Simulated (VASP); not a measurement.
VASP runs on HfS2 (space group P-3m1) share one base input (PBE GGA, plane waves, VASP's PBE PAW potentials (set 64)) and change the settings named in each case.

### INCAR
```
ALGO=Normal
EDIFF=1E-6
ENCUT=300
GGA=PE
ISIF=2
ISMEAR=0
LASPH=.TRUE.
LCHARG=.FALSE.
LMAXMIX=6
LREAL=.FALSE.
LWAVE=.FALSE.
NELM=100
PREC=Accurate
SIGMA=0.01
SYSTEM=HfS2
```

**KPOINTS**
```
Automatic mesh
0
Gamma
7 7 4
0 0 0
```

POSCAR:
```
HfS2
1
    3.6170940000     0.0000000000     0.0000000000
   -1.8085470000     3.1324950000     0.0000000000
    0.0000000000     0.0000000000     6.0180160000
Hf S
1 2
Direct
  0.0000000000   0.0000000000   0.0000000000
  0.6666670000   0.3333330000   0.7639500000
  0.3333330000   0.6666670000   0.2360500000
```

POTCAR, in this order: Hf_pv S (PBE.64 set). Program: vasp_std.

**Question.** The input is changed, and against the base run the pressure drops by 0.01 GPa. Name the change that produced these shifts.
A. LDAU = .TRUE., LDAUJ = 0 0, LDAUL = 2 -1, LDAUTYPE = 2, LDAUU = 7.0 0
B. GGA removed, POTCAR Hf_pv S (LDA.64 set)
C. KPOINTS 2×2×1 Γ-centred mesh
D. GGA_COMPAT = .FALSE., LNONCOLLINEAR = .TRUE., LSORBIT = .TRUE., MAGMOM = 0.0 0.0 0.0 0.0 0.0 0.0 0.0 0.0 0.0, program vasp_ncl

**Answer.** D, GGA_COMPAT = .FALSE., LNONCOLLINEAR = .TRUE., LSORBIT = .TRUE., MAGMOM = 0.0 0.0 0.0 0.0 0.0 0.0 0.0 0.0 0.0, program vasp_ncl

At this cut-off the stress carries a Pulay error, which pulls relaxed volumes low.

The structure comes from a computed database's HfS2 entry; how it stands against other phases isn't given here. The cell was not relaxed at this level.
